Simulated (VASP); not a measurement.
# LaMg2Ni (P1) in VASP: single point with PBE

Aim: the single point of LaMg2Ni with PBE.

Everything below comes from runs of VASP 6.6.1. Logs are shortened: lines on timing, memory, paths and dates and some standing lists are left out, and cuts for length are marked.

## 1. The crystal as given

The typed cell holds 16 atoms: a = 8.329 Å, b = 5.632 Å, c = 9.494 Å, α = 80.69°, β = 70.10°, γ = 106.39°.

The cell was built by a generator and needn't be a form met in nature.

## 2. Single point, PBE

Input file INCAR:

```
PREC = Accurate
ENCUT = 520
EDIFF = 1E-6
ISMEAR = -1
SIGMA = 0.1
LREAL = Auto
LASPH = True
NELM = 100
ALGO = Fast
ISIF = 2
LWAVE = False
LCHARG = False
GGA = PE
NBANDS = 64
```

Input file KPOINTS:

```
Automatic mesh
0
Gamma
  3 4 2
  0.5 0.5 0
```

Input file POSCAR:

```
LaMg2Ni
1.0
    6.4880280000      5.2217070000      0.0669310000
    2.1497120000     -5.2057510000      0.0346570000
    4.2184020000      0.0230050000     -8.5051210000
La Ni Mg
4 4 8
Direct
    0.3351210000      0.4585880000      0.7713500000
    0.8436910000      0.9740390000      0.7378920000
    0.1367000000      0.0211380000      0.2478250000
    0.6571830000      0.5540250000      0.2515370000
    0.4813700000      0.0317230000      0.7419590000
    0.0101640000      0.5615930000      0.7411200000
    0.0205100000      0.4722840000      0.2320400000
    0.5044590000      0.9600340000      0.2607830000
    0.1058490000      0.8064840000      0.9412240000
    0.6147580000      0.3053400000      0.9479820000
    0.1964760000      0.4884690000      0.4597790000
    0.7056770000      0.0004700000      0.4417540000
    0.4009240000      0.7019990000      0.0515510000
    0.8954430000      0.2224490000      0.0535710000
    0.2892500000      0.0161800000      0.5633920000
    0.8127540000      0.4647230000      0.5632840000
```

Potentials or basis: VASP PAW PBE potentials, release 64 (La, Ni, Mg).

On the command line:

```bash
$ cat potpaw_PBE.64/La/POTCAR potpaw_PBE.64/Ni/POTCAR potpaw_PBE.64/Mg/POTCAR > POTCAR
$ mpirun -np 1 vasp_std > vasp.out
```

OUTCAR:

```text
PREC = Accurate
   ENCUT = 520
   EDIFF = 1E-6
   ISMEAR = -1
   LREAL = Auto
   LASPH = True
   NELM = 100
   ISIF = 2
   GGA = PE

 ion  position               nearest neighbor table
   1  0.335  0.459  0.771-   5 3.00   6 3.02   5 3.04  13 3.32   9 3.34   9 3.43  14 3.43  15 3.44
                            10 3.51  11 3.52  15 3.62
   2  0.844  0.974  0.738-   6 3.02  16 3.11   5 3.11   6 3.22  12 3.38  11 3.38  10 3.42  15 3.43
                            16 3.53  13 3.56  10 3.57   9 3.58  14 3.61
   3  0.137  0.021  0.248-   7 2.96   7 3.01   8 3.22   9 3.39  12 3.39  14 3.44  13 3.47  16 3.57
                            11 3.59  11 3.59  13 3.63  15 3.63
   4  0.657  0.554  0.252-   8 2.91   7 3.14   8 3.20  12 3.34  14 3.41  13 3.48  10 3.48  12 3.54
                            11 3.54  14 3.55   9 3.58  15 3.61  16 3.63
   5  0.481  0.032  0.742-  15 2.69   9 2.82  16 2.85  12 2.89  13 2.95  10 2.99   1 3.00   1 3.04
                             2 3.11
   6  0.010  0.562  0.741-  15 2.72   9 2.72  16 2.74  11 2.76  14 2.93  10 2.96   1 3.02   2 3.02
                             2 3.22
   7  0.021  0.472  0.232-  14 2.66   9 2.81  13 2.81  12 2.95   3 2.96  11 3.00   3 3.01  16 3.02
                             4 3.14
   8  0.504  0.960  0.261-  12 2.77  13 2.86  11 2.90   4 2.91  14 2.94  15 2.95  10 2.95   4 3.20
                             3 3.22
   9  0.106  0.806  0.941-   6 2.72   7 2.81   5 2.82  14 3.06  13 3.14  15 3.24   1 3.34   3 3.39
                            14 3.40   1 3.43   4 3.58   2 3.58
  10  0.615  0.305  0.948-   8 2.95  14 2.96   6 2.96   5 2.99  13 3.16  16 3.30  13 3.30   2 3.42
                             4 3.48   1 3.51   2 3.57
  11  0.196  0.488  0.460-   6 2.76   8 2.90  16 2.96   7 3.00  15 3.08  15 3.25   2 3.38  13 3.49
                             1 3.52   4 3.54   3 3.59   3 3.59
  12  0.706  0.000  0.442-   8 2.77   5 2.89   7 2.95  16 3.05  15 3.29  14 3.33   4 3.34   2 3.38
                             3 3.39  16 3.51   4 3.54
  13  0.401  0.702  0.052-   7 2.81   8 2.86   5 2.95   9 3.14  10 3.16  10 3.30   1 3.32   3 3.47
                             4 3.48  11 3.49   2 3.56   3 3.63
  14  0.895  0.222  0.054-   7 2.66   6 2.93   8 2.94  10 2.96   9 3.06  12 3.33   9 3.40   4 3.41
                             1 3.43   3 3.44   4 3.55   2 3.61
  15  0.289  0.016  0.563-   5 2.69   6 2.72   8 2.95  11 3.08   9 3.24  11 3.25  12 3.29   2 3.43
                             1 3.44   4 3.61   1 3.62   3 3.63
  16  0.813  0.465  0.563-   6 2.74   5 2.85  11 2.96   7 3.02  12 3.05   2 3.11  10 3.30  12 3.51
                             2 3.53   3 3.57   4 3.63

  LATTYP: Found a triclinic cell.
 ALAT       =    14.8793589232
 B/A-ratio  =     1.0758408498
 C/A-ratio  =     1.2063933372
 COS(alpha) =     0.0017736487
 COS(beta)  =     0.5760411057
 COS(gamma) =     0.8134671021

  Lattice vectors:

 A1 = (  10.9073660000,   5.2146580000,   8.6736400000)
 A2 = (  15.1257680000,   5.2376630000,   0.1685190000)
 A3 = (  -1.9487760000,   5.1756970000,  17.0771730000)

Analysis of symmetry for initial positions (statically):
[... 157 lines left out ...]
   IALGO  =     68    algorithm
   IMIX   =      4    mixing-type and parameters
     AMIX     =   0.40;   BMIX     =  1.00
     AMIX_MAG =   1.60;   BMIX_MAG =  1.00
  volume/ion in A,a.u.               =      24.06       162.37
  Fermi-wavevector in a.u.,A,eV,Ry     =   1.044564  1.973939 14.845497  1.091113
  Thomas-Fermi vector in A             =   2.179322
   LORBIT       =      0    0 simple, 1 ext, 2 COOP (PROOUT), +10 PAW based schemes
   GGA     = PE    functional components
   LHFCALC =     F    Hartree Fock is set to
   AEXX    =    0.0000 exact exchange contribution
   IVDW    =     0    specifies the selected vdW correction
   LEPSILON=     F    determine dielectric tensor
   LRPA    =     F    only Hartree local field effects (RPA)
 non-spin polarized calculation
 RMM-DIIS sequential band-by-band and
  energy-cutoff  :      520.00
  volume of cell :      384.96
 maximum number of plane-waves:     10379
 NGX is ok and might be reduce to    64
   NGX = 31   NGY = 21   NGZ = 35

 number of electron     100.0000000 magnetization

 number of electron      99.9999991 magnetization

 Free energy of the ion-electron system (eV)
  ---------------------------------------------------
  ext. energy  EPLUGINS =         0.00000000
  ---------------------------------------------------
  free energy    TOTEN  =       -56.94108939 eV

  energy without entropy =      -56.60054810  energy(sigma->0) =      -56.77081875

 E-fermi :   5.0459     XC(G=0):  -9.3761

 val. band max:        5.0199873761   @ k =  -0.1667   0.3750   0.5000
 cond. band min:       5.0492059938   @ k =   0.5000   0.1250   0.5000
 fundamental gap:      0.0292186177
 Fermi energy:         5.0458742762

 k-point     1 :       0.1667    0.1250    0.0000
  band No.  band energies     occupation
      1     -27.7544      2.00000
      2     -27.7231      2.00000
      3     -27.7140      2.00000
      4     -27.6715      2.00000
      5     -11.5944      2.00000
      6     -11.5680      2.00000
[... 769 lines left out ...]
     61       6.8595      0.00000
     62       6.8814      0.00000
 [bands above 62 left out]

------------------------ aborting loop because EDIFF is reached ----------------------------------------

  FORCE on cell =-STRESS in cart. coord.  units (eV):
  Direction    XX          YY          ZZ          XY          YZ          ZX
  --------------------------------------------------------------------------------------
  -------------------------------------------------------------------------------------
  Total       -7.0366977     -7.5097649     -6.7438984      0.1151241      0.4108689     -2.5051163
  in kB      -29.2859762    -31.2548309    -28.0673771      0.4791343      1.7099919    -10.4260235
  external PRESSURE =     -29.5360614 kB  Pullay stress =       0.0000000 kB

 VOLUME and BASIS-vectors are now :
 -----------------------------------------------------------------------------
  energy-cutoff  :      520.00
  volume of cell :      384.96
      direct lattice vectors                 reciprocal lattice vectors
     6.488028000  5.221707000  0.066931000     0.115010184  0.047874016  0.057172676
     2.149712000 -5.205751000  0.034657000     0.115368775 -0.144075419  0.056831339
     4.218402000  0.023005000 -8.505121000     0.001375181 -0.000210340 -0.116894724

 POSITION                                       TOTAL-FORCE (eV/Angst)
 -----------------------------------------------------------------------------------
      6.41397     -0.61965     -6.52210         0.154249     -0.132146      0.586206
     10.68052     -0.64812     -6.18563        -0.026141      0.541240     -0.611680
      1.97778      0.60947     -2.09790         0.538026      0.361195     -0.135054
      6.51590      0.55329     -2.07617        -0.142253      0.250486     -0.058002
      6.32122      2.36550     -6.27713         0.345949      0.098970     -0.230510
      4.39955     -2.85339     -6.28317        -0.404578      0.072676     -0.246637
[... 8 lines left out ...]
      4.28806      1.43911     -4.77180        -0.011662      0.719550      0.302488
      8.64835      1.83769     -4.72029        -0.231352     -0.803164      0.304835
 -----------------------------------------------------------------------------------
    total drift:                                0.000764      0.005717     -0.002189

  FREE ENERGIE OF THE ION-ELECTRON SYSTEM (eV)
  ---------------------------------------------------
  free  energy   TOTEN  =       -56.9410893916 eV

  energy  without entropy=      -56.6005480985  energy(sigma->0) =      -56.77081875
```

OSZICAR:

```text
N       E                     dE             d eps       ncg     rms          rms(c)
DAV:   1     0.947180914673E+03    0.94718E+03   -0.35078E+04  1536   0.188E+03
DAV:   2     0.197331517652E+03   -0.74985E+03   -0.72113E+03  1864   0.359E+02
DAV:   3    -0.161129002951E+02   -0.21344E+03   -0.20533E+03  2296   0.205E+02
[... 39 lines left out ...]
RMM:  43    -0.569410873820E+02   -0.15937E-05   -0.32242E-05  2261   0.205E-02    0.512E-02
RMM:  44    -0.569410902803E+02   -0.28983E-05   -0.19829E-05  1946   0.172E-02    0.529E-02
RMM:  45    -0.569410861252E+02    0.41550E-05   -0.14939E-05  1988   0.178E-02    0.493E-02
RMM:  46    -0.569410884761E+02   -0.23508E-05   -0.12187E-05  1997   0.198E-02    0.535E-02
RMM:  47    -0.569410892290E+02   -0.75290E-06   -0.12419E-05  1827   0.176E-02    0.549E-02
RMM:  48    -0.569410893916E+02   -0.16259E-06   -0.89415E-06  1605   0.161E-02
   1 F= -.56941089E+02 E0= -.56770819E+02  d E =-.340541E+00
```

It took 35 min on 1 thread of Intel Xeon Platinum 8488C (Sapphire Rapids), shared host; peak memory 0.59 GiB.

What came out:

| Item | Value |
| --- | --- |
| Free energy | -56.9411 eV |
| Pressure | -3.0 GPa |
| Largest force | 0.890 eV/Å |
| Band gap on the k mesh | none (metal or under the smearing width) |

Forces on the atoms (eV/Å):
```
La   0.154 -0.132  0.586
La  -0.026  0.541 -0.612
La   0.538  0.361 -0.135
La  -0.142  0.250 -0.058
Ni   0.346  0.099 -0.231
Ni  -0.405  0.073 -0.247
Ni   0.139 -0.008 -0.362
Ni   0.024  0.001  0.242
Mg  -0.118  0.027 -0.023
Mg  -0.278  0.021  0.084
Mg   0.303 -0.424  0.535
Mg  -0.251 -0.516 -0.095
Mg   0.153 -0.302 -0.263
Mg  -0.194  0.091 -0.028
Mg  -0.012  0.720  0.302
Mg  -0.231 -0.803  0.305
```

Levels at points of the mesh, in eV from the Fermi level:
```
           k point  band 48  band 49  band 50  band 51  band 52  band 53
(0.17, 0.12, 0.00)    -0.33    -0.24    -0.08     0.12     0.20     0.28
```

Caveat: the k mesh is coarse (spacing up to 0.37 Å⁻¹), so the values aren't converged. Spin polarisation is off, so any magnetic state and its effect on volume and gap are missing.
